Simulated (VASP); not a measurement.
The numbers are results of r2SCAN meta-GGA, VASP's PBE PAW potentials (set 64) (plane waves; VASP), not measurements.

Input for VASP

### INCAR
```
SYSTEM = TiB2
PREC = Accurate
ENCUT = 600
EDIFF = 1E-7
NELM = 100
ALGO = Normal
LREAL = .FALSE.
LASPH = .TRUE.
ISMEAR = 1
SIGMA = 0.1
METAGGA = R2SCAN
LMIXTAU = .TRUE.
LMAXMIX = 4
LWAVE = .FALSE.
LCHARG = .FALSE.
ISIF = 3
IBRION = 2
NSW = 40
EDIFFG = -0.01
PSTRESS = 300
```

POSCAR:
```
TiB2
1.0
  1.4714658345  -2.5486536175   0.0000000000
  1.4714658345   2.5486536175   0.0000000000
  0.0000000000   0.0000000000   3.1007363571
Ti B
1 2
Cart
  0.0000000000   0.0000000000   0.0000000000
  1.4714658345   0.8495529049   1.5503681786
  1.4714658345  -0.8495529049   1.5503681786
```

**KPOINTS**
```
Automatic mesh
0
Gamma
10 10 10
0 0 0
```

POTCAR, in this order: Ti_sv B (PBE.64 set). Program: vasp_std.

Task: What does the run give for the energy per atom (σ→0, without the PV term), band gap (on the k-mesh)?

Result: 
- energy per atom (σ→0): -10.255 eV/atom
- band gap (on the k-mesh): none (metal, semimetal or under 0.01 eV)

### OSZICAR
```
...
DAV:  14    -0.307642873628E+02   -0.15740E-03   -0.22544E-04  2705   0.223E-01    0.522E-02
DAV:  15    -0.307644288120E+02   -0.14145E-03   -0.32674E-04  2214   0.231E-01    0.301E-02
DAV:  16    -0.307644482318E+02   -0.19420E-04   -0.19330E-05  2639   0.625E-02    0.136E-02
DAV:  17    -0.307644588061E+02   -0.10574E-04   -0.45114E-06  2314   0.232E-02    0.928E-03
DAV:  18    -0.307644635736E+02   -0.47675E-05   -0.12992E-05  2648   0.509E-02    0.198E-03
DAV:  19    -0.307644631440E+02    0.42963E-06   -0.64162E-07  2564   0.928E-03    0.237E-03
DAV:  20    -0.307644631100E+02    0.34027E-07   -0.17070E-08  1220   0.146E-03
   1 F= -.26409680E+02 E0= -.26409426E+02  d E =-.264097E+02
```

The compound is TiB2 in the AlB2 type structure. It was relaxed first under an external pressure of 30 GPa. With PSTRESS set, F and E0 in the last line of OSZICAR include the PV term, so they are enthalpies; the energies in the DAV lines don't include it.
